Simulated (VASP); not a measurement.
These are PBE GGA with spin-orbit coupling, VASP's PBE PAW potentials (set 64) (plane waves; VASP 6.6.1) values and carry that method's errors.

VASP input:

**POSCAR**
```
HfCo
1
    3.1556336915    -0.0000000000     0.0000000000
   -0.0000000000     3.1556336915    -0.0000000000
    0.0000000000    -0.0000000000     3.1556336915
Hf Co
1 1
Direct
  0.0000000000   0.0000000000   0.0000000000
  0.5000000000   0.5000000000   0.5000000000
```

### KPOINTS
```
Regular mesh
0
G
13 13 13
```

INCAR:
```
! general
SYSTEM    =HfCo
PREC      =Accurate
ENCUT     =400
LREAL     =.FALSE.
LASPH     =.TRUE.
ISYM      =2
NBANDS    =26
ICHARG    =11

! electronic loop
EDIFF     =1E-7
NELM      =100
ALGO      =Normal
LMAXMIX   =6

! smearing
ISMEAR    =-5

! functional
GGA       =PE
GGA_COMPAT=.FALSE.

! spin
LSORBIT   =.TRUE.
SAXIS     =0 0 1

! output
LWAVE     =.FALSE.
LCHARG    =.FALSE.
LORBIT    =11

! other
LORBMOM   =.TRUE.
```

POTCAR, in this order: Hf_pv Co (PBE.64 set). Program: vasp_ncl. Read from the step before: CHGCAR. The INCAR's line for the spin-polarised start is left out here.

The run wrote:

**OSZICAR**
```
       N       E                     dE             d eps       ncg     rms          rms(c)
DAV:   1     0.108194549248E+03    0.10819E+03   -0.81205E+03 15668   0.134E+03
DAV:   2    -0.110338159730E+02   -0.11923E+03   -0.11592E+03 16380   0.359E+02
DAV:   3    -0.181293030697E+02   -0.70955E+01   -0.68513E+01 18658   0.850E+01
DAV:   4    -0.184494663188E+02   -0.32016E+00   -0.31571E+00 21148   0.176E+01
DAV:   5    -0.184588672114E+02   -0.94009E-02   -0.93792E-02 21168   0.281E+00
DAV:   6    -0.184592345785E+02   -0.36737E-03   -0.36711E-03 21994   0.495E-01
DAV:   7    -0.184592407326E+02   -0.61541E-05   -0.61517E-05 21668   0.589E-02
DAV:   8    -0.184592408125E+02   -0.79889E-07   -0.80057E-07 21392   0.746E-03
   1 F= -.18459241E+02 E0= -.18459241E+02  d E =0.000000E+00  mag=     0.0000     0.0000     0.9037
```

**OUTCAR**
```



 magnetization (x)

# of ion       s       p       d       tot
------------------------------------------
    1       -0.000   0.000   0.000  -0.000
    2       -0.000  -0.000  -0.000  -0.000
--------------------------------------------------
tot         -0.000  -0.000  -0.000  -0.000

 magnetization (y)

# of ion       s       p       d       tot
------------------------------------------
    1        0.000  -0.000   0.000  -0.000
    2       -0.000   0.000   0.000   0.000
--------------------------------------------------
tot         -0.000   0.000   0.000   0.000

 magnetization (z)

# of ion       s       p       d       tot
------------------------------------------
    1       -0.000  -0.028  -0.045  -0.074
    2        0.035   0.005   0.973   1.013
--------------------------------------------------
tot          0.035  -0.024   0.928   0.939

 orbital moment (x)

 # of ion     p       d       tot
 ----------------------------------------
  1         0.000   0.000   0.000
  2         0.000  -0.000  -0.000

 orbital moment (y)

 # of ion     p       d       tot
 ----------------------------------------
  1         0.000   0.000   0.000
  2         0.000   0.000   0.000

 orbital moment (z)

 # of ion     p       d       tot
 ----------------------------------------
  1         0.002   0.001   0.003
  2         0.002   0.063   0.065

 Ion:    1  E_soc:     -1.3580672

 Ion:    2  E_soc:     -0.0223472
```
(Selected blocks of OUTCAR.)

The density is held fixed in this step, so its total energy and stress have no physical meaning. Moments are given in the frame of SAXIS. The run has a spin-polarised start.

The structure comes from a computed database's HfCo entry (Pm-3m); how it stands against other phases isn't given here. It was relaxed first.
